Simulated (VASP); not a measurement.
# CO on Ti(0001): which site?

Which site of Ti(0001) does CO prefer, and what does it do to the work function?

Program: VASP 6.6.1. Level of theory: PBE; plane waves and PAW (Ti), in the first sound run; inputs show where later runs differ. Results are calculated unless marked as measured.

Report form: the programs' logs are mostly left out.

## 1. Set-up

The structure is hexagonal, space group P6_3/mmc (No. 194). The conventional cell has a = 2.950 Å, b = 2.950 Å, c = 4.685 Å, α = 90.00°, β = 90.00°, γ = 120.00°. Nearest to Ti lie 12 Ti at 2.90 to 2.95 Å.

Structure file:

```cif
data_structure
_symmetry_space_group_name_H-M 'P6_3/mmc'
_symmetry_Int_Tables_number 194
_cell_length_a 2.9500
_cell_length_b 2.9500
_cell_length_c 4.6846
_cell_angle_alpha 90.000
_cell_angle_beta 90.000
_cell_angle_gamma 120.000
_cell_volume 35.31
loop_
_atom_site_label
_atom_site_type_symbol
_atom_site_symmetry_multiplicity
_atom_site_Wyckoff_symbol
_atom_site_fract_x
_atom_site_fract_y
_atom_site_fract_z
_atom_site_occupancy
Ti1 Ti 2 d 0.33333 0.66667 0.75000 1
```

## 2. The bulk reference, job relaxation, k-mesh 15×15×8

The bulk crystal is relaxed first, so that the slabs are cut at this functional's lattice.

The input, INCAR:

```
SYSTEM = Ti
PREC = Accurate
ENCUT = 570
EDIFF = 1E-06
NELM = 120
ISMEAR = 1
SIGMA = 0.15
LREAL = .FALSE.
ALGO = Normal
GGA = PE
NBANDS = 10
LASPH = .TRUE.
LORBIT = 11
LWAVE = .FALSE.
LCHARG = .FALSE.
KPAR = 4
IBRION = 2
NSW = 30
ISIF = 3
EDIFFG = -0.01
POTIM = 0.4
```

The input, POSCAR:

```
Ti
1.0
    2.9500000000      0.0000000000      0.0000000000
   -1.4750000000      2.5547749412      0.0000000000
    0.0000000000      0.0000000000      4.6846000000
Ti
2
Direct
    0.0000000000      0.0000000000      0.0000000000
    0.3333333333      0.6666666667      0.5000000000
```

The input, KPOINTS:

```
Automatic mesh
0
Gamma
15 15 8
0 0 0
```

PAW data sets: Ti (PBE family, release 64).

On the command line:

```console
$ mpirun -np 4 vasp_std
```

Run time: 34 s. Hardware: 4 MPI ranks of AMD EPYC 7R43, shared host; peak memory 0.66 GiB.

The data set Ti keeps the semicore shell frozen, which is cheaper and a little less accurate. The run keeps the 24 symmetry operations of its start, so it cannot find a distortion of lower symmetry.

Relaxation path:

| step | energy less that of the first step (eV) | largest force (eV/Å) | pressure (GPa) | volume (Å³) |
| --- | --- | --- | --- | --- |
| 1 | 0.0000 | 0.0000 | -3.38 | 35.31 |
| 2 | -0.0095 | 0.0000 | 1.55 | 33.81 |
| 3 | -0.0116 | 0.0000 | 0.03 | 34.24 |
| 4 | -0.0116 | 0.0000 | -0.06 | 34.26 |
| 5 | -0.0116 | 0.0000 | -0.05 | 34.26 |
| 6 | -0.0116 | 0.0000 | -0.06 | 34.26 |

| conventional cell, symmetrised | before | after | change |
| --- | --- | --- | --- |
| a (Å) | 2.950 | 2.925 | -0.9 % |
| b (Å) | 2.950 | 2.925 | -0.9 % |
| c (Å) | 4.685 | 4.625 | -1.3 % |
| volume (Å³/atom) | 17.65 | 17.13 | -3.0 % |

Final coordinates:

```xyz
2
Lattice="2.9248 0.0000 0.0000 -1.4624 2.5330 0.0000 0.0000 0.0000 4.6246" Properties=species:S:1:pos:R:3 pbc="T T T"
Ti    0.0000    0.0000    0.0000
Ti    0.0000    1.6887    2.3123
```

This step gave:

```yaml
electronic_cycles: 35
electrons: 8
free_energy_toten: -15.52 eV
energy_at_zero_smearing: -15.53 eV
fermi_energy: 3.148 eV
metallic: yes
```

The run ended after 6 ionic steps, 0.012 eV below its first step, once forces and stress met EDIFFG = -0.01.

Energy at zero smearing: -15.52509 eV.

## 3. The bulk reference, job self-consistent run, k-mesh 18×18×10

The input, INCAR:

```
SYSTEM = Ti
PREC = Normal
ENCUT = 440
EDIFF = 1E-06
NELM = 120
ISMEAR = 1
SIGMA = 0.15
LREAL = .FALSE.
ALGO = Fast
GGA = PE
NBANDS = 10
LASPH = .TRUE.
LORBIT = 11
LWAVE = .FALSE.
LCHARG = .FALSE.
KPAR = 4
```

The input, POSCAR:

```
Ti
1.0
    2.9248301622      0.0000000000      0.0000000000
   -1.4624150811      2.5329772222      0.0000000000
    0.0000000000      0.0000000000      4.6246176925
Ti
2
Direct
    0.0000000000      0.0000000000      0.0000000000
    0.3333333333      0.6666666667      0.5000000000
```

The input, KPOINTS:

```
Automatic mesh
0
Gamma
18 18 10
0 0 0
```

On the command line:

```console
$ mpirun -np 4 vasp_std
```

It took 8.8 s on 4 MPI ranks; peak memory 0.5 GiB.

This step gave:

| Quantity | Value |
| --- | --- |
| electronic cycles | 15 |
| Fermi energy | 3.151 eV |

Energy at zero smearing: -15.52548 eV.

The run ends at a pressure of -0.08 GPa.

## 4. Surface relaxation

System of this step: Ti(0001). The cell holds 12 atoms: 12 Ti. Cell: a = 5.850 Å, b = 5.850 Å, c = 19.625 Å, α = 90.0°, β = 90.0°, γ = 60.0°. It derives from Ti. 3 layers of hcp Ti, cut at this functional's lattice. Vacuum lies along c.

The free atoms relax, while those held by selective dynamics keep their cut positions.

The input, INCAR:

```
SYSTEM = Ti
PREC = Normal
ENCUT = 440
EDIFF = 1E-05
NELM = 120
ISMEAR = 1
SIGMA = 0.15
LREAL = .FALSE.
ALGO = Fast
GGA = PE
NBANDS = 36
LASPH = .TRUE.
LORBIT = 11
LWAVE = .FALSE.
LCHARG = .FALSE.
KPAR = 4
IBRION = 2
NSW = 40
ISIF = 2
EDIFFG = -0.03
POTIM = 0.4
MAXMIX = 40
IDIPOL = 3
LDIPOL = .TRUE.
DIPOL = 0.5 0.5 0.5
```

The input, POSCAR:

```
Ti
1.0
    5.8496603244      0.0000000000      0.0000000000
    2.9248301622      5.0659544444      0.0000000000
    0.0000000000      0.0000000000     19.6246176925
Ti
12
Selective dynamics
Direct
    0.0000000000      0.0000000000      0.3821730500  F F F
    0.5000000000      0.0000000000      0.3821730500  F F F
    0.0000000000      0.5000000000      0.3821730500  F F F
    0.5000000000      0.5000000000      0.3821730500  F F F
    0.8333333300      0.3333333300      0.5000000000  T T T
    0.3333333300      0.3333333300      0.5000000000  T T T
    0.8333333300      0.8333333300      0.5000000000  T T T
    0.3333333300      0.8333333300      0.5000000000  T T T
    0.0000000000      0.0000000000      0.6178269500  T T T
    0.5000000000      0.0000000000      0.6178269500  T T T
    0.0000000000      0.5000000000      0.6178269500  T T T
    0.5000000000      0.5000000000      0.6178269500  T T T
```

The input, KPOINTS:

```
Automatic mesh
0
Gamma
6 6 1
0 0 0
```

On the command line:

```console
$ mpirun -np 4 vasp_std
```

It took 3.2 min on 4 MPI ranks; peak memory 1.5 GiB.

The run keeps the 6 symmetry operations of its start, so it cannot find a distortion of lower symmetry.

Step by step:

| step | energy less that of the first step (eV) | largest force (eV/Å) |
| --- | --- | --- |
| 1 | 0.0000 | 0.3874 |
| 2 | -0.0222 | 0.3528 |
| 3 | -0.0752 | 0.2287 |
| 4 | -0.1030 | 0.3861 |
| 5 | -0.1075 | 0.2961 |
| 6 | -0.1382 | 0.2256 |
| 7 | -0.1774 | 0.0331 |
| 8 | -0.1785 | 0.0391 |
| 9 | -0.1785 | 0.0326 |
| 10 | -0.1791 | 0.0055 |

The atoms that moved most (Å):

| atom | dx | dy | dz | length |
| --- | --- | --- | --- | --- |
| Ti9 | 0.000 | 0.000 | -0.213 | 0.213 |
| Ti10 | 0.000 | 0.000 | -0.213 | 0.213 |
| Ti11 | 0.000 | 0.000 | -0.213 | 0.213 |
| Ti12 | 0.000 | 0.000 | -0.213 | 0.213 |
| Ti5 | 0.000 | 0.000 | -0.107 | 0.107 |
| Ti6 | 0.000 | 0.000 | -0.107 | 0.107 |
| Ti7 | 0.000 | 0.000 | -0.107 | 0.107 |
| Ti8 | 0.000 | 0.000 | -0.107 | 0.107 |

The relaxed structure:

```xyz
12
Lattice="5.8497 0.0000 0.0000 2.9248 5.0660 0.0000 0.0000 0.0000 19.6246" Properties=species:S:1:pos:R:3
Ti    0.0000    0.0000    7.5000
Ti    2.9248    0.0000    7.5000
Ti    1.4624    2.5330    7.5000
Ti    4.3872    2.5330    7.5000
Ti    5.8497    1.6887    9.7053
Ti    2.9248    1.6887    9.7053
Ti    7.3121    4.2216    9.7053
Ti    4.3872    4.2216    9.7053
Ti    0.0000    0.0000   11.9118
Ti    2.9248    0.0000   11.9118
Ti    1.4624    2.5330   11.9118
Ti    4.3872    2.5330   11.9118
```

This step gave:

* electronic cycles: 92
* electrons: 48
* free energy (TOTEN): -85.7598 eV
* energy at zero smearing: -85.7613 eV
* Fermi energy: -1.608 eV
* dipole moment: 0, 0, 4.59e-4 e·Å

The run ended after 10 ionic steps, 0.179 eV below its first step, once the forces on the free atoms met EDIFFG = -0.03.

## 5. Potential and states of the slab

A static run writes the electrostatic potential without exchange and correlation (LVHAR), which is flat in the vacuum and gives the level to count from. The dipole correction cancels the field that unlike faces would set up across the vacuum.

The input, INCAR:

```
SYSTEM = Ti
PREC = Normal
ENCUT = 440
EDIFF = 1E-06
NELM = 120
ISMEAR = 1
SIGMA = 0.15
LREAL = .FALSE.
ALGO = Fast
GGA = PE
NBANDS = 36
LASPH = .TRUE.
LORBIT = 11
LWAVE = .FALSE.
LCHARG = .FALSE.
KPAR = 4
IDIPOL = 3
LDIPOL = .TRUE.
DIPOL = 0.5 0.5 0.495
LVHAR = .TRUE.
LVACPOTAV = .TRUE.
NEDOS = 1500
```

The input, POSCAR:

```
Ti
1.0
    5.8496603244      0.0000000000      0.0000000000
    2.9248301622      5.0659544444      0.0000000000
    0.0000000000      0.0000000000     19.6246176925
Ti
12
Selective dynamics
Direct
    0.0000000000      0.0000000000      0.3821730500  F F F
    0.5000000000      0.0000000000      0.3821730500  F F F
    0.0000000000      0.5000000000      0.3821730500  F F F
    0.5000000000      0.5000000000      0.3821730500  F F F
    0.8333333300      0.3333333300      0.4945447131  T T T
    0.3333333300      0.3333333300      0.4945447131  T T T
    0.8333333300      0.8333333300      0.4945447131  T T T
    0.3333333300      0.8333333300      0.4945447131  T T T
    0.0000000000      0.0000000000      0.6069837336  T T T
    0.5000000000      0.0000000000      0.6069837336  T T T
    0.0000000000      0.5000000000      0.6069837336  T T T
    0.5000000000      0.5000000000      0.6069837336  T T T
```

KPOINTS is that of step 4.

On the command line:

```console
$ mpirun -np 4 vasp_std
```

Elapsed: 63 s, on 4 MPI ranks; peak memory 1.4 GiB; 4.1 min of CPU time.

Numbers from this step:

```
electronic cycles                          : 31
dipole moment                              : 0, 0, -1.60e-5 e·Å
vacuum levels                              : 2.825, 2.825 eV
work functions of the upper and lower face : 4.433, 4.433 eV
```

Zero at the Fermi level. Planar average of the electrostatic potential against height:

| height (Å) | planar average of the electrostatic potential (eV) |
| --- | --- |
| 0.0 | 4.43 |
| 0.5 | 4.43 |
| 1.0 | 4.43 |
| 1.5 | 4.43 |
| 2.0 | 4.43 |
| 2.5 | 4.43 |
| 3.0 | 4.43 |
| 3.5 | 4.43 |
| 4.0 | 4.41 |
| 4.5 | 4.36 |
| 5.0 | 4.21 |
| 5.5 | 3.77 |
| 6.0 | 2.53 |
| 6.5 | -0.653 |
| 7.0 | -4.19 |
| 7.5 | -5.44 |
| 8.0 | -3.64 |
| 8.5 | -1.19 |
| 9.0 | -2.38 |
| 9.5 | -4.91 |
| 10.0 | -4.60 |
| 10.5 | -1.93 |
| 11.0 | -1.44 |
| 11.5 | -4.12 |
| 12.0 | -5.45 |
| 12.5 | -3.68 |
| 13.0 | 0.0780 |
| 13.5 | 2.84 |
| 14.0 | 3.89 |
| 14.5 | 4.25 |
| 15.0 | 4.37 |
| 15.5 | 4.41 |
| 16.0 | 4.43 |
| 16.5 | 4.43 |
| 17.0 | 4.43 |
| 17.5 | 4.43 |
| 18.0 | 4.43 |
| 18.5 | 4.43 |
| 19.0 | 4.43 |
| 19.5 | 4.43 |

Density of states in the PAW spheres, an atom over height of the layer and energy from the Fermi level.

Values in states/eV, 22 rows by 3 columns, each cell a mean:
```
2.02 0.78 2.02
2.22 0.93 2.22
1.47 0.98 1.47
1.57 1.78 1.57
0.91 1.13 0.91
0.81 1.06 0.81
0.96 1.31 0.96
0.69 0.99 0.69
0.39 0.56 0.39
0.16 0.17 0.16
0.23 0.26 0.23
0.13 0.11 0.13
0.10 0.17 0.10
0.05 0.09 0.05
0.06 0.10 0.06
0.04 0.07 0.04
0.00 0.00 0.00
0.00 0.00 0.00
0.00 0.00 0.00
0.00 0.00 0.00
0.00 0.00 0.00
0.00 0.00 0.00
```
Columns: height of the layer (Å) from 7.5 to 11.9; rows upwards: energy from the Fermi level (eV) from -7.9 to 0.5.

The map of layer states is cut here 0.5 eV above the Fermi level, so it leaves out the states above that.

The vacuum level lies 4.43 eV above the Fermi level at the upper face; both faces agree, as the slab has next to no dipole.

The program found no field-free point at its default tolerance, but its printed level agrees with the flat part of the planar average.

On this mesh the fine structure of the density of states is sampling noise, and high empty states may be cut by the number of bands.

## 6. Relaxing the adsorbate, site ontop

This step: PBE, no spin polarisation; plane waves and PAW (Ti, C, O) (VASP 6.6.1).

System of this step: Ti12CO (Ti(0001)). The cell holds 14 atoms: 12 Ti, 1 C and 1 O. Its edges and angles: a = 5.850 Å, b = 5.850 Å, c = 19.625 Å, α = 90.0°, β = 90.0°, γ = 60.0°. It derives from Ti. CO over the ontop site of Ti(0001). Vacuum lies along c.

The adsorbate starts over a high-symmetry site, and it relaxes with the upper layers within that symmetry.

The input, INCAR:

```
SYSTEM = Ti12CO
PREC = Normal
ENCUT = 440
EDIFF = 1E-05
NELM = 120
ISMEAR = 1
SIGMA = 0.15
LREAL = Auto
ALGO = Fast
GGA = PE
NBANDS = 43
LASPH = .TRUE.
LORBIT = 11
LWAVE = .FALSE.
LCHARG = .FALSE.
KPAR = 4
IBRION = 2
NSW = 50
ISIF = 2
EDIFFG = -0.03
POTIM = 0.4
MAXMIX = 40
IDIPOL = 3
LDIPOL = .TRUE.
DIPOL = 0.5 0.5 0.529
```

The input, POSCAR:

```
Ti12CO
1.0
    5.8496603244      0.0000000000      0.0000000000
    2.9248301622      5.0659544444      0.0000000000
    0.0000000000      0.0000000000     19.6246176925
Ti C O
12 1 1
Selective dynamics
Direct
    0.0000000000      0.0000000000      0.3821730500  F F F
    0.5000000000      0.0000000000      0.3821730500  F F F
    0.0000000000      0.5000000000      0.3821730500  F F F
    0.5000000000      0.5000000000      0.3821730500  F F F
    0.8333333300      0.3333333300      0.4945447100  T T T
    0.3333333300      0.3333333300      0.4945447100  T T T
    0.8333333300      0.8333333300      0.4945447100  T T T
    0.3333333300      0.8333333300      0.4945447100  T T T
    0.0000000000      0.0000000000      0.6069837300  T T T
    0.5000000000      0.0000000000      0.6069837300  T T T
    0.0000000000      0.5000000000      0.6069837300  T T T
    0.5000000000      0.5000000000      0.6069837300  T T T
    0.0000000000      0.0000000000      0.7038009100  T T T
    0.0000000000      0.0000000000      0.7624007700  T T T
```

KPOINTS is that of step 5.

Potentials, in the order of the species: Ti, C and O (PBE family, release 64).

On the command line:

```console
$ mpirun -np 4 vasp_std
```

Run time: 11 min. Hardware: 4 MPI ranks; peak memory 1.8 GiB; 43 min of CPU time.

The steps of the relaxation (22 of 41):

| step | energy less that of the first step (eV) | largest force (eV/Å) |
| --- | --- | --- |
| 1 | 0.0000 | 3.1363 |
| 3 | -0.1853 | 3.6221 |
| 5 | -0.3004 | 0.5491 |
| 7 | -0.3304 | 1.0154 |
| 9 | -0.3452 | 0.6435 |
| 11 | -0.3490 | 0.5659 |
| 12 | -0.3546 | 0.3278 |
| 14 | -0.3567 | 0.1871 |
| 16 | -0.3581 | 0.1282 |
| 18 | -0.3603 | 0.2181 |
| 20 | -0.3613 | 0.2904 |
| 22 | -0.3635 | 0.4637 |
| 24 | -0.3645 | 0.1832 |
| 26 | -0.3653 | 0.1121 |
| 28 | -0.3665 | 0.0961 |
| 30 | -0.3672 | 0.1661 |
| 31 | -0.3679 | 0.1532 |
| 33 | -0.3684 | 0.2051 |
| 35 | -0.3697 | 0.1278 |
| 37 | -0.3699 | 0.2127 |
| 39 | -0.3702 | 0.0313 |
| 41 | -0.3702 | 0.0200 |

The atoms that moved most (Å):

| atom | dx | dy | dz | length |
| --- | --- | --- | --- | --- |
| O14 | 0.000 | 0.000 | 0.157 | 0.157 |
| C13 | 0.000 | 0.000 | 0.133 | 0.133 |
| Ti7 | -0.043 | -0.025 | -0.046 | 0.067 |
| Ti8 | 0.043 | -0.025 | -0.046 | 0.067 |
| Ti5 | 0.000 | 0.049 | -0.046 | 0.067 |
| Ti12 | 0.022 | 0.013 | 0.059 | 0.064 |
| Ti11 | -0.022 | 0.013 | 0.059 | 0.064 |
| Ti10 | 0.000 | -0.026 | 0.059 | 0.064 |

Final coordinates:

```xyz
14
Lattice="5.8497 0.0000 0.0000 2.9248 5.0660 0.0000 0.0000 0.0000 19.6246" Properties=species:S:1:pos:R:3
Ti    0.0000    0.0000    7.5000
Ti    2.9248    0.0000    7.5000
Ti    1.4624    2.5330    7.5000
Ti    4.3872    2.5330    7.5000
Ti    5.8497    1.7378    9.6592
Ti    2.9248    1.6887    9.7536
Ti    7.2695    4.1971    9.6592
Ti    4.4298    4.1971    9.6592
Ti    0.0000    0.0000   11.8744
Ti    2.9248   -0.0259   11.9704
Ti    1.4400    2.5459   11.9704
Ti    4.4097    2.5459   11.9704
C     0.0000    0.0000   13.9452
O     0.0000    0.0000   15.1192
```

Numbers from this step:

```
electronic cycles       : 273
electrons               : 58
free energy (TOTEN)     : -102.1282 eV
energy at zero smearing : -102.1276 eV
Fermi energy            : -1.645 eV
dipole moment           : 0, 0, 0.1328 e·Å
```

The run ended after 41 ionic steps, 0.370 eV below its first step, once the forces on the free atoms met EDIFFG = -0.03.

VASP counts the dipole in electrons times Å, so a positive number points the physical dipole along −c.

## 7. Potential and states with the adsorbate, site ontop

A static run like the clean slab's shows how the vacuum level shifts, by charge transfer, by any dipole of the adsorbate and by the slab's own rearrangement.

The input, INCAR:

```
SYSTEM = Ti12CO
PREC = Normal
ENCUT = 440
EDIFF = 1E-06
NELM = 120
ISMEAR = 1
SIGMA = 0.15
LREAL = Auto
ALGO = Fast
GGA = PE
NBANDS = 43
LASPH = .TRUE.
LORBIT = 11
LWAVE = .FALSE.
LCHARG = .FALSE.
KPAR = 4
IDIPOL = 3
LDIPOL = .TRUE.
DIPOL = 0.5 0.5 0.53
LVHAR = .TRUE.
LVACPOTAV = .TRUE.
NEDOS = 1500
```

The input, POSCAR:

```
Ti12CO
1.0
    5.8496603244      0.0000000000      0.0000000000
    2.9248301622      5.0659544444      0.0000000000
    0.0000000000      0.0000000000     19.6246176925
Ti C O
12 1 1
Selective dynamics
Direct
    0.0000000000      0.0000000000      0.3821730500  F F F
    0.5000000000      0.0000000000      0.3821730500  F F F
    0.0000000000      0.5000000000      0.3821730500  F F F
    0.5000000000      0.5000000000      0.3821730500  F F F
    0.8284826428      0.3430347045      0.4921974918  T T T
    0.3333333300      0.3333333300      0.4970080556  T T T
    0.8284826428      0.8284826428      0.4921974918  T T T
    0.3430347045      0.8284826428      0.4921974918  T T T
    0.0000000000      0.0000000000      0.6050788541  T T T
    0.5025584651      0.9948830698      0.6099680542  T T T
    0.9948830698      0.5025584651      0.6099680542  T T T
    0.5025584651      0.5025584651      0.6099680542  T T T
    0.0000000000      0.0000000000      0.7105954447  T T T
    0.0000000000      0.0000000000      0.7704189869  T T T
```

KPOINTS is that of step 6.

On the command line:

```console
$ mpirun -np 4 vasp_std
```

Wall time 65 s (4 MPI ranks); peak memory 1.4 GiB.

Numbers from this step:

* electronic cycles: 33
* energy at zero smearing: -102.1277 eV
* Fermi energy: -1.644 eV
* dipole moment: 0, 0, 0.1316 e·Å
* vacuum levels: 3.706, 2.896 eV
* work functions of the upper and lower face: 5.350, 4.540 eV

Zero at the Fermi level. Table of planar average of the electrostatic potential by height:

height (Å), planar average of the electrostatic potential (eV) and a bar from the least value:
```
      0.0       5.35 ##############################
      0.5       5.03 #############################
      1.0       4.55 ############################
      1.5       4.55 ############################
      2.0       4.55 ############################
      2.5       4.55 ############################
      3.0       4.55 ############################
      3.5       4.54 ############################
      4.0       4.52 ############################
      4.5       4.47 ############################
      5.0       4.32 ###########################
      5.5       3.87 ##########################
      6.0       2.60 ######################
      6.5      -0.62 #############
      7.0      -4.20 ###
      7.5      -5.44 
      8.0      -3.63 #####
      8.5      -1.30 ############
      9.0      -2.52 ########
      9.5      -4.95 #
     10.0      -4.49 ###
     10.5      -1.71 ##########
     11.0      -1.11 ############
     11.5      -3.84 ####
     12.0      -5.30 
     12.5      -3.67 #####
     13.0      -0.10 ###############
     13.5       1.37 ###################
     14.0       1.26 ###################
     14.5       2.85 #######################
     15.0       2.34 ######################
     15.5       3.67 #########################
     16.0       5.14 #############################
     16.5       5.32 ##############################
     17.0       5.35 ##############################
     17.5       5.35 ##############################
     18.0       5.35 ##############################
     18.5       5.35 ##############################
     19.0       5.35 ##############################
     19.5       5.35 ##############################
```

Density of states in the PAW spheres, an atom over height of the layer and energy from the Fermi level.

Ten even steps from '0' (0.00 states/eV) to '9' (4.96 states/eV), each cell a mean:
```
4113400
3113400
3123300
3333300
1221100
1221100
2221100
1111100
0100000
0000000
0000000
0000000
0000000
0000000
0000000
0000011
0001049
0000001
0000000
0000000
0000000
0000000
```
Columns: height of the layer (Å) from 7.5 to 15.1 (not evenly spaced); rows upwards: energy from the Fermi level (eV) from -7.9 to 0.5.

Force by atom:

| atom | x (eV/Å) | y (eV/Å) | z (eV/Å) | size |
| --- | --- | --- | --- | --- |
| Ti1 | 0.000 | 0.000 | 0.146 | 0.146 |
| Ti2 | 0.000 | 0.233 | -0.071 | 0.243 |
| Ti3 | 0.202 | -0.116 | -0.071 | 0.243 |
| Ti4 | -0.202 | -0.116 | -0.071 | 0.243 |
| Ti5 | 0.000 | -0.005 | -0.004 | 0.006 |
| Ti6 | 0.000 | 0.000 | -0.006 | 0.006 |
| Ti7 | 0.004 | 0.003 | -0.004 | 0.006 |
| Ti8 | -0.004 | 0.003 | -0.004 | 0.006 |
| Ti9 | 0.000 | 0.000 | -0.004 | 0.004 |
| Ti10 | 0.000 | 0.010 | 0.017 | 0.020 |
| Ti11 | 0.009 | -0.005 | 0.017 | 0.020 |
| Ti12 | -0.009 | -0.005 | 0.017 | 0.020 |
| C13 | 0.000 | 0.000 | 0.007 | 0.007 |
| O14 | 0.000 | 0.000 | 0.028 | 0.028 |

The map of layer states is cut here 0.5 eV above the Fermi level, so it leaves out the states above that.

At the end the adsorbate's closest contact with the slab is C-Ti at 2.07 Å, nearly straight above the slab's atom, and its lowest atom lies 1.97 Å above the highest atom of the slab.

The vacuum level lies 5.35 eV above the Fermi level at the upper face; the two faces differ by 0.81 eV, the step that the slab's dipole of 0.132 e·Å makes.

VASP counts the dipole in electrons times Å, so a positive number points the physical dipole along −c.

The program warns that it found no field-free vacuum at its default tolerance, so these levels carry more doubt.

On this mesh the fine structure of the density of states is sampling noise, and high empty states may be cut by the number of bands.

(Part 1 of 2 ends here.)

[Lines on the potential files, build, host, timing and source positions are cut from VASP's logs without a mark.]

[Logs are printed without paths, hosts, clocks, repeated set-up lines and the standing remarks that a program may print on its own settings, such as how far it seeks lower states.]

[Hosts, paths, dates, database ids (printed as entryN), source tags and the programs' standing remarks are cut or masked in the printed files.]

[Runs that stopped without an error message from VASP are left out.]

[In band tables of VASP the shares of atoms and orbitals are scaled to a sum of 1 inside the atoms' spheres.]
